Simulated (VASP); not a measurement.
**KGaH6: single point with PBE**

The system is KGaH6.

```
CELL_PARAMETERS angstrom
4.83172 0.00000 0.00000
0.00000 4.83172 0.00000
0.00000 0.00000 4.83172
ATOMIC_POSITIONS crystal
K 0.00000 0.00000 0.00000
Ga 0.50000 0.50000 0.50000
H 0.00000 0.50000 0.75198
H 0.50000 0.24802 0.00000
H 0.75198 0.00000 0.50000
H 0.00000 0.50000 0.24802
H 0.50000 0.75198 0.00000
H 0.24802 0.00000 0.50000
```

The cell was built by a generator and needn't be a form met in nature.

The cell isn't the ideal one: species swapped into the Nb6PdRh type (Pm-3, No. 200).

```json
{"Program": "VASP 6.6.1", "Task": "single point", "Functional": "PBE", "Potentials or basis": "VASP PAW PBE potentials, release 64 (K_sv, Ga_d, H)", "Cutoff": "520 eV", "k mesh": "4 × 4 × 4", "Occupations": "gaussian, width 0.1 eV", "Spin": "no spin polarisation", "Dipole correction": "no", "Further INCAR settings": "ALGO = Normal; EDIFF = 1e-07; NBANDS = 24"}
```

- Pressure: -6.6 GPa
- Largest force: 0.114 eV/Å
- Band gap on the k mesh: none (metal or under the smearing width)

Forces in eV/Å, atoms in the order of the input:
```
K    0.000  0.000  0.000
Ga   0.000  0.000  0.000
H    0.000  0.000  0.114
H    0.000 -0.114  0.000
H    0.114  0.000  0.000
H    0.000  0.000 -0.114
H    0.000  0.114  0.000
H   -0.114  0.000  0.000
```

Levels at points of the mesh, in eV from the Fermi level:
| k point | band 11 | band 12 | band 13 | band 14 | band 15 | band 16 |
| --- | --- | --- | --- | --- | --- | --- |
| (0.00, 0.00, 0.00) | -1.35 | -1.35 | -0.17 | 0.15 | 0.15 | 0.15 |
| (0.50, 0.00, 0.00) | -3.60 | -0.58 | -0.46 | 0.02 | 0.47 | 0.74 |
| (0.50, 0.50, 0.00) | -2.74 | -2.66 | -1.46 | 0.37 | 0.42 | 0.53 |
| (0.50, 0.50, 0.50) | -2.09 | -2.09 | -2.09 | -0.95 | -0.95 | -0.95 |

It took 12 s on 1 thread of Intel(R) Xeon(R) 6975P-C (Granite Rapids), with other jobs on the host, peak memory 0.22 GiB.
